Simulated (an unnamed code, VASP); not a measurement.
# Cross-check of NiGeSe2S2 (1T-GeSe2 under 1T-NiS2, AC) between VASP and the unnamed code

Aim: how closely do two programs agree when they are given the same cell, functional and k mesh? Of the first pair: The structure shown is the start of the unnamed-code relaxation below; VASP solves that cell, so the two are compared at the walk's first step.

Program: the unnamed code. Level of theory: plane waves, with VASP 6.6.1 beside it; PBE with D3(BJ). Results are calculated unless marked as measured.

## 1. Starting point

The cell holds 6 atoms: 2 Se, 1 Ge, 2 S and 1 Ni. Its edges and angles: a = 3.319 Å, b = 3.319 Å, c = 46.383 Å, α = 90.0°, β = 90.0°, γ = 120.0°. Vacuum lies along c.

## 2. The unnamed code: relaxation, PBE with D3(BJ)

The unnamed code runs on its default PAW (the set named soft_2) files.

The two programs are compared at the cell with which this relaxation starts, whose forces are those of its first step.

input.yaml

```yaml
crystal:
  lattice:
    - [3.31937, 0.0, 0.0]
    - [-1.659685, 2.8746587446, 0.0]
    - [0.0, 0.0, 46.3833555271]
  atoms:
    - { symbol: Se, position: [0.6666666667, 0.3333333333, 0.4171755101] }
    - { symbol: Ge, position: [0.0, 0.0, 0.4451590696] }
    - { symbol: Se, position: [0.3333333333, 0.6666666667, 0.4731426292] }
    - { symbol: S, position: [0.3333333333, 0.6666666667, 0.5388989758] }
    - { symbol: Ni, position: [0.6666666667, 0.3333333333, 0.5608617329] }
    - { symbol: S, position: [0.0, 0.0, 0.5828244899] }
  periodic: [true, true, false]
kpoints:
  mp_grid: { grid: [12, 12, 1] }
hamiltonian:
  xc: pbe
  dispersion: d3bj
scf:
  occupations: { method: fermi_dirac, width: 0.05 }
  convergence: { dr2_threshold: 1.0e-09 }
relax:
  f_tol: 0.004
  max_steps: 90
  cell: {}
output:
  write_potential: true
  write_density: true
  volumetric_format: npy
```

Command:

```console
> dft run input.yaml --threads 4 --pin off --max-ram 6144MiB --backend cpu --events-out ev --progress --plain --runs-dir out
```

Numbers of over 12 decimals in the logs are rounded to 6 here.

Output:

```text
Warning: relax.cell: scf.convergence.dr2_threshold = 1e-9 eV is looser than the 1.91876546601e-10 eV advised for a relaxation that steers and ends on the stress (1e-10 eV for each atom of the cell: 6, times the square of relax.cell.stress_2d_tol = 0.05 N/m over 17.7 Å (the atoms' height at the walk's start and 5 Å past either face), 2.828e-2 GPa, over a crystal's default 0.05). What an SCF threshold leaves in a stress goes as its square root, and in the free energy as the threshold itself, and one threshold admits the most on a small cell: [figures from the program's tests cut] Set scf.convergence.dr2_threshold to 1.91876546601e-10 eV or tighter. [rest of the remark cut]
Engine: dft, aarch64-unknown-linux-gnu
Pseudopotentials: kind: paw
Pseudopotential: Se, paw, valence charge 16, recommended cutoff 420 eV (normal), Se.paw
Pseudopotential: Ge, paw, valence charge 14, recommended cutoff 420 eV (normal), Ge.paw
Pseudopotential: S, paw, valence charge 6, recommended cutoff 420 eV (normal), S.paw
Pseudopotential: Ni, paw, valence charge 18, recommended cutoff 420 eV (normal), Ni.paw
Functional definition: PBE
  parameter kappa = 0.804
  parameter beta = 0.066725
  exchange = pbe_x(kappa = kappa, mu = beta*pi^2/3)
  correlation = pbe_c(beta = beta)
Crystal: 6 atoms, lattice volume = 442.593 Å³
Basis set: ecut = 420 eV, 8783 PW (Γ), exchange–correlation on 48×48×640 points (8 copies of the dense FFT grid, shifted against one another)
Bands: 46, of which v1, the nominal top of the filled ones, is band 38 counted from 1 (37 counted from 0)
Symmetry: 6 space group operations
Space group: P3m1 (ITA 156), of the structure as read, at distance tolerance 7.6e-5 Å
k-points: 19 of 144 (time reversal used)
Non-local potential: Se, projectors of the file, l = 0: 2, l = 1: 2, l = 2: 3, l = 3: 1
Non-local potential: Ge, projectors of the file, l = 0: 2, l = 1: 2, l = 2: 3, l = 3: 1
Non-local potential: S, projectors of the file, l = 0: 2, l = 1: 2, l = 2: 2
Non-local potential: Ni, projectors of the file, l = 0: 3, l = 1: 2, l = 2: 3, l = 3: 1
PAW form: soft (Blöchl's): semilocal exchange-correlation on the pseudo side does not see the compensation charge
PAW one-centre angular grid: Se, 590 points (default); XC on 64 Gauss nodes
PAW one-centre angular grid: Ge, 590 points (default); XC on 64 Gauss nodes
PAW one-centre angular grid: S, 110 points (default); XC on 64 Gauss nodes
PAW one-centre angular grid: Ni, 590 points (default); XC on 64 Gauss nodes
Initial density: superposition of atomic densities (neutral atoms: chi_scale 0, normalization atom), corrected by the library's trained network
Initial wavefunctions: pseudopotential atomic-orbital guess
Functional: x = pbe(κ = 0.804, μ = 0.219515), c = pbe(β = 0.066725)
SCF iter   1: F=—  HF=-22877.496797 eV  |F-HF|=—  |Δ(HF+E_count)|=         —  Δρ=1.95e-3  dr2=2.46e-1  ethr=1.77e-3  ⟨swp⟩=16.9  Hψ=5821  notcnv=0  defer=8
preconditioner: auto → LDOS  [metal: Δε(μ)=0.084 eV  Ē_g=10.099 eV  σ=0.050 eV  W_gap=0.37  n_scr=30 (ndim 8)  ℏωp=10.9 eV  f_vac=0.756  D(μ)=1.38/eV (n_scr^D=10)  β→1.0]
SCF iter   2: F=—  HF=-22877.502594 eV  |F-HF|=—  |Δ(HF+E_count)|=   5.80e-3  Δρ=2.92e-3  dr2=1.11e-1  ethr=3.23e-4  ⟨swp⟩=4.5  Hψ=1793  notcnv=0  defer=29
SCF iter   3: F=—  HF=-22877.489467 eV  |F-HF|=—  |Δ(HF+E_count)|=   1.31e-2  Δρ=2.11e-3  dr2=1.86e-2  ethr=1.47e-4  ⟨swp⟩=3.6  Hψ=1370  notcnv=0  defer=29
SCF iter   4: F=—  HF=-22877.488802 eV  |F-HF|=—  |Δ(HF+E_count)|=   6.66e-4  Δρ=1.47e-3  dr2=7.90e-3  ethr=2.44e-5  ⟨swp⟩=3.0  Hψ=1454  notcnv=0  defer=29
SCF iter   5: F=—  HF=-22877.488209 eV  |F-HF|=—  |Δ(HF+E_count)|=   5.92e-4  Δρ=7.07e-4  dr2=1.88e-3  ethr=1.04e-5  ⟨swp⟩=1.9  Hψ=1102  notcnv=0  defer=29
SCF iter   6: F=—  HF=-22877.488110 eV  |F-HF|=—  |Δ(HF+E_count)|=   9.90e-5  Δρ=3.89e-5  dr2=1.70e-5  ethr=2.47e-6  ⟨swp⟩=2.7  Hψ=1235  notcnv=0  defer=29
SCF iter   7: F=—  HF=-22877.487994 eV  |F-HF|=—  |Δ(HF+E_count)|=   1.16e-4  Δρ=7.24e-5  dr2=1.79e-5  ethr=2.24e-8  ⟨swp⟩=3.3  Hψ=1952  notcnv=0  defer=29
SCF iter   8: F=—  HF=-22877.487998 eV  |F-HF|=—  |Δ(HF+E_count)|=   3.87e-6  Δρ=1.51e-5  dr2=9.37e-7  ethr=2.24e-8  ⟨swp⟩=2.2  Hψ=1056  notcnv=0  defer=29
SCF iter   9: F=—  HF=-22877.487943 eV  |F-HF|=—  |Δ(HF+E_count)|=   5.51e-5  Δρ=2.59e-6  dr2=2.85e-8  ethr=1.23e-9  ⟨swp⟩=2.7  Hψ=1356  notcnv=0  defer=29
[...]
preconditioner: auto → LDOS  [metal: Δε(μ)=0.016 eV  Ē_g=8.968 eV  σ=0.050 eV  W_gap=0.08  n_scr=28 (ndim 8)  ℏωp=10.4 eV  f_vac=0.734  D(μ)=1.04/eV (n_scr^D=8)  β→1.0]
SCF iter   2: F=—  HF=-22879.529113 eV  |F-HF|=—  |Δ(HF+E_count)|=   3.93e-2  Δρ=2.19e-4  dr2=3.31e-4  ethr=8.87e-8  ⟨swp⟩=3.5  Hψ=2285  notcnv=0  defer=10
SCF iter   3: F=—  HF=-22879.529326 eV  |F-HF|=—  |Δ(HF+E_count)|=   2.13e-4  Δρ=7.45e-4  dr2=3.08e-3  ethr=8.87e-8  ⟨swp⟩=3.1  Hψ=1855  notcnv=0  defer=10  recentre
SCF iter   4: F=—  HF=-22879.528606 eV  |F-HF|=—  |Δ(HF+E_count)|=   7.20e-4  Δρ=9.14e-5  dr2=2.99e-5  ethr=8.87e-8  ⟨swp⟩=2.9  Hψ=1857  notcnv=0  defer=10
SCF iter   5: F=—  HF=-22879.528938 eV  |F-HF|=—  |Δ(HF+E_count)|=   3.32e-4  Δρ=8.64e-5  dr2=8.89e-5  ethr=3.94e-8  ⟨swp⟩=2.5  Hψ=1241  notcnv=0  defer=10  recentre
SCF iter   6: F=—  HF=-22879.528936 eV  |F-HF|=—  |Δ(HF+E_count)|=   1.99e-6  Δρ=4.14e-5  dr2=6.71e-6  ethr=3.94e-8  ⟨swp⟩=2.4  Hψ=1153  notcnv=0  defer=10
SCF iter   7: F=—  HF=-22879.529124 eV  |F-HF|=—  |Δ(HF+E_count)|=   1.88e-4  Δρ=8.68e-6  dr2=3.11e-7  ethr=8.83e-9  ⟨swp⟩=2.1  Hψ=1111  notcnv=0  defer=10
SCF iter   8: F=—  HF=-22879.529137 eV  |F-HF|=—  |Δ(HF+E_count)|=   1.32e-5  Δρ=1.11e-6  dr2=7.26e-9  ethr=4.09e-10  ⟨swp⟩=2.6  Hψ=1286  notcnv=0  defer=10
SCF iter   9: F=-22879.529138 eV  HF=-22879.529138 eV  |F-HF|=1.05e-7  |Δ(HF+E_count)|=   7.15e-7  Δρ=3.31e-7  dr2=4.37e-10  ethr=1.32e-12  ⟨swp⟩=16.2  Hψ=7612  notcnv=0
SCF 8 converged in 9 iterations: F = -22879.529138 eV  dr2 = 4.37e-10
relax step   8: F+E_penalty+E_count = -22879.52913831 eV  Δ(F+E_penalty+E_count) = -1.568e-3 eV  max|allowed force component| = 8.046e-4 eV/Å  Δτ_max = 0.0000 Å  P = +0.016 N/m  Ω = 479.855 Å³  fix = [c, alpha, beta]  reactions: c +0.000 N/m  stress off target by 1.64e-2 N/m on what of the cell is left free  SCF on the basis re-selected at this cell (its energy is not comparable with the rows above)  (9 SCF iters)
basis re-selected at this cell: Δ(F+E_penalty+E_count) = -1.568e-3 eV, ΔP = +0.016 N/m vs the last step (what re-selecting the basis moved, of the pressure what is left beyond the Pulay correction that the steps carried, after the strain that the cell walked since its last selection, with what the two solves' SCF thresholds leave and, on support functions, any second-order correction that the steps lacked; it is no m [...]
WARN: The input density's exchange-correlation potential varies sharply where the density is thin. Do not read a vacuum level from v_tot or v_xc, or from such a field of the output density. On a cell that repeats whose density bears no net charge and no dipole along the vacuum's axis use v_es (v_loc + v_h of the components); under efield.dipole_correction with no amplitude use v_es + v_field, which holds any external [...]
SCF converged after 9 iterations
Free energy (F): -22879.529138 eV
Harris-Foulkes:  -22879.529138 eV  (|F-HF|=1.05e-7)
Internal energy: -22879.520386 eV  (E = F + TS)
E sigma→0 (E₀):  -22879.524762 eV
Entropy (-TS):   -0.008753 eV (-1.459 meV/atom)
Fermi energy:    -5.351623 eV
--- Per-component energies (eV) ---
  E_band       = -2407.052229
  E_kinetic    = 842.061599
  E_local      = -413608.872817  (includes V_loc(G=0)·N_el)
  E_nonlocal   = -82.940720
  E_hartree    = 205696.011851
  E_xc         = -562.237843
  E_vxc        = -544.258725  (∫ρ·V_xc dr)
  E_paw        = -8670.085351  (= ΣΔE_a)
  E_vpaw       = -405.061706  (= ΣTr[D̂ρ^β])
  E_aug_tail   = -0.000421  (compensation charges beyond the density's cutoff)
  E_ewald      = 193508.253878
  E_disp       = -1.710561  (pairwise vdW)
  E_smearing   = -0.008753  (= −TS)
  E_closure    = 0.000000  (closes the sum)
  Σ components = -22879.529138   (vs F -22879.529138, Δ=0.00e0)
--- Forces (eV/Å), atoms counted from 1 ---
  atom   1  Se     0.00000000     0.00000000     0.00078969
  atom   2  Ge     0.00000000    -0.00000000    -0.00016283
  atom   3  Se    -0.00000000    -0.00000000    -0.00062143
  atom   4  S      0.00000000     0.00000000    -0.00077344
  atom   5  Ni     0.00000000    -0.00000000    -0.00004127
  atom   6  S     -0.00000000     0.00000000     0.00080364
  max |Σ_I F_I| component: 5.64e-6 eV/Å
--- 2D stress c σ (N/m, compression-positive) ---
        0.016376      -0.000000      -0.000000
       -0.000000       0.016376      -0.000000
       -0.000000      -0.000000       0.000000
  P = ½ c Tr σ = 0.0164 N/m
--- Band table (eV; the first three rows and the last of 19) ---
  k-point 0: bands = [... 34 lower, -5.7883, -5.7883, -5.3659, -5.3659, -4.0354, -4.0354, -3.6507, -1.6757, ... 4 higher]
  k-point 1: bands = [... 34 lower, -6.0303, -6.0036, -5.8162, -5.2773, -4.3224, -4.0646, -3.2072, -1.4817, ... 4 higher]
  k-point 2: bands = [... 34 lower, -6.3988, -6.2574, -5.6783, -5.3500, -4.9241, -4.1035, -3.3065, -1.4984, ... 4 higher]
  k-point 18: bands = [... 34 lower, -7.3341, -7.1505, -7.0291, -6.8211, -4.8576, -4.7055, -4.5337, -0.8450, ... 4 higher]
  the weakly bound empty levels are not read free of the cell's end (no_gap_told)
--- Relaxed structure (7 steps of the walk, 7 accepted, 1 SCFs on fresh bases) ---
  F+E_penalty+E_count = -22879.52913831 eV   max|allowed force component| = 8.046e-4 eV/Å   (the final SCF, on the basis selected at the relaxed cell)
  cell:  # Å, volume = 479.8548 Å³
    - [3.456277, 0, 0]
    - [-1.728139, 2.993224, 0]
    - [0, 0, 46.3833555271]
  atoms:
    - { symbol: Se, position: [0.666667, 0.333333, 0.403851] }
    - { symbol: Ge, position: [-2.2931858878469912e-18, -4.5863717756939824e-18, 0.437478] }
    - { symbol: Se, position: [0.333333, 0.666667, 0.471131] }
    - { symbol: S, position: [0.333333, 0.666667, 0.544511] }
    - { symbol: Ni, position: [0.666667, 0.333333, 0.568478] }
    - { symbol: S, position: [2.92230268344277e-18, 5.8446053668855425e-18, 0.592612] }
```

The job ended after 95 s (4 threads of Arm Neoverse V1, shared host; peak memory 1.1 GiB).

In the SCF lines HF is the Harris–Foulkes energy and dr2 the Hartree energy of the density residual, in eV; the loop may stop once dr2 is under the threshold and the program's other checks hold. Hψ counts applications of the Hamiltonian.

## 3. VASP: single point, PBE with D3(BJ), start cell, pair 1

The same cell, functional, mesh and smearing now go to VASP, with its own data sets.

Lines of VASP's logs that name or quote its potential files are left out.

INCAR

```
SYSTEM = NiGeSe2S2
PREC = Accurate
ENCUT = 520
EDIFF = 1E-06
NELM = 120
ISMEAR = -1
SIGMA = 0.05
LREAL = .FALSE.
ALGO = Normal
GGA = PE
IVDW = 12
NBANDS = 30
LASPH = .TRUE.
LORBIT = 11
LWAVE = .FALSE.
LCHARG = .FALSE.
ISIF = 2
LDIPOL = .TRUE.
IDIPOL = 3
DIPOL = 0.5 0.5 0.503
LVHAR = .TRUE.
GGA_COMPAT = .FALSE.
NELMDL = -8
KPAR = 2
```

POSCAR

```
NiGeSe2S2
1.0
    3.3193700000      0.0000000000      0.0000000000
   -1.6596850000      2.8746590000      0.0000000000
    0.0000000000      0.0000000000     46.3833560000
Se Ge S Ni
2 1 2 1
Direct
    0.6666667246      0.3333334493      0.4171755058
    0.3333332754      0.6666665507      0.4731426290
    0.0000000000      0.0000000000      0.4451590566
    0.3333332754      0.6666665507      0.5388989749
    0.0000000000      0.0000000000      0.5828244942
    0.6666667246      0.3333334493      0.5608617238
```

KPOINTS

```
Automatic mesh
0
Gamma
12 12 1
0 0 0
```

Potentials, in the order of the species: Se, Ge_d, S and Ni (PBE family, release 64).

Command:

```console
> mpirun -np 2 vasp_std
```

Output:

```text
[banner, memory and clock lines left out]
running    2 mpi-ranks, on    1 nodes
 distrk:  each k-point on    1 cores,    2 groups
 distr:  one band on    1 cores,    1 groups

 POSCAR found type information on POSCAR SeGeS Ni
 POSCAR found :  4 types and       6 ions
 LDA part: xc-table for (Slater+PW92), standard interpolation
 POSCAR, INCAR and KPOINTS ok, starting setup
 FFT: planning ... GRIDC
 FFT: planning ... GRID_SOFT
 FFT: planning ... GRID
 WAVECAR not read
 entering main loop
       N       E                     dE             d eps       ncg     rms          rms(c)
DAV:   1     0.429496824761E+03    0.42950E+03   -0.19081E+04  1258   0.148E+03
DAV:   2     0.413678500825E+02   -0.38813E+03   -0.37717E+03  1532   0.324E+02
DAV:   3    -0.237266855560E+02   -0.65095E+02   -0.63623E+02  1526   0.148E+02
DAV:   4    -0.267582197834E+02   -0.30315E+01   -0.29837E+01  1404   0.389E+01
DAV:   5    -0.268673382324E+02   -0.10912E+00   -0.10903E+00  1640   0.691E+00
DAV:   6    -0.268700997417E+02   -0.27615E-02   -0.27610E-02  1602   0.103E+00
DAV:   7    -0.268702140108E+02   -0.11427E-03   -0.11426E-03  1678   0.198E-01
DAV:   8    -0.268702191726E+02   -0.51618E-05   -0.51613E-05  1594   0.383E-02    0.241E+01
DAV:   9    -0.411020673758E+02   -0.14232E+02   -0.11573E+02  1466   0.155E+02    0.560E+01
DAV:  10    -0.322708994739E+02    0.88312E+01   -0.14488E+01  1518   0.419E+01    0.313E+01
DAV:  11    -0.667794453302E+02   -0.34509E+02   -0.11192E+02  1880   0.746E+01    0.373E+01
DAV:  12    -0.230549477716E+02    0.43724E+02   -0.12231E+02  1868   0.689E+01    0.104E+01
DAV:  13    -0.239470166982E+02   -0.89207E+00   -0.15382E+01  1444   0.191E+01    0.477E+00
DAV:  14    -0.237636346715E+02    0.18338E+00   -0.11810E+00  1534   0.832E+00    0.276E+00
[...]
DAV:  29    -0.236592808634E+02   -0.45807E-04   -0.64075E-06  1198   0.170E-02    0.667E-03
DAV:  30    -0.236593199643E+02   -0.39101E-04   -0.31878E-06  1160   0.128E-02    0.504E-03
DAV:  31    -0.236593841351E+02   -0.64171E-04   -0.71517E-06  1124   0.820E-03    0.434E-03
DAV:  32    -0.236593957268E+02   -0.11592E-04   -0.64379E-07  1002   0.464E-03    0.227E-03
DAV:  33    -0.236594036243E+02   -0.78976E-05   -0.50579E-07   938   0.314E-03    0.138E-03
DAV:  34    -0.236594087789E+02   -0.51546E-05   -0.46274E-07   954   0.354E-03    0.744E-04
DAV:  35    -0.236594137236E+02   -0.49447E-05   -0.45610E-07   900   0.264E-03    0.592E-04
DAV:  36    -0.236594146722E+02   -0.94855E-06   -0.53729E-08   834   0.151E-03
   1 F= -.25675172E+02 E0= -.25669325E+02  d E =-.116943E-01
```

(Continued in part 2 of 2.)

[Lines on the potential files, build, host, timing and source positions are cut from VASP's logs without a mark.]

[Logs are printed without paths, hosts, clocks, repeated set-up lines and the standing remarks that a program may print on its own settings, such as how far it seeks lower states.]

[Hosts, paths, dates, database ids (printed as entryN), source tags and the programs' standing remarks are cut or masked in the printed files.]

[VASP runs that did not converge can be left out without a line of their own.]
